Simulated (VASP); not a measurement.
Computed with PBE GGA, VASP's PBE PAW potentials (set 64) (plane waves; VASP).

The input files of a VASP run:

**INCAR**
```
ALGO  =  Normal
EDIFF  =  1E-6
ENCUT  =  300
GGA  =  PE
ISIF  =  2
ISMEAR  =  -1
LASPH  =  .TRUE.
LCHARG  =  .FALSE.
LMAXMIX  =  4
LREAL  =  .FALSE.
LWAVE  =  .FALSE.
NELM  =  100
PREC  =  Accurate
SIGMA  =  0.05
SYSTEM  =  ZnSiP2
```

File POSCAR:
```
ZnSiP2
1
   -2.6460000000     2.6460000000     5.1156000000
    2.6460000000    -2.6460000000     5.1156000000
    2.6460000000     2.6460000000    -5.1156000000
Zn Si P
2 2 4
Direct
 -0.0068210000  -0.0028100000  -0.0093010000
  0.7548010000   0.2540440000   0.5036760000
  0.4993580000   0.5011040000   0.0075560000
  0.2634710000   0.7517470000   0.5126490000
  0.8738960000   0.8584560000   0.4849520000
  0.1431000000   0.6152330000   0.0029920000
  0.3721810000   0.3931990000   0.5172120000
  0.6000140000   0.1290280000   0.9802640000
```

File KPOINTS:
```
Automatic mesh
0
Gamma
  3 3 4
0 0 0
```

POTCAR, in this order: Zn Si P (PBE.64 set). Program: vasp_std.

Task: What will the output report for the number of irreducible k-points (NKPTS), largest plane-wave count, number of space-group operations, FFT grid (NGX, NGY, NGZ)?

Result: 
The number of irreducible k-points (NKPTS) is 19. The largest plane-wave count comes out as 1716, the number of space-group operations comes out as 1 and the FFT grid (NGX, NGY, NGZ) is 36 × 36 × 36.

The structure is a typed ZnSiP2 crystal. The cell was not relaxed at this level, atoms are displaced from their ideal sites. The k-mesh is coarse (spacing up to 0.45 per Å, 2π included).
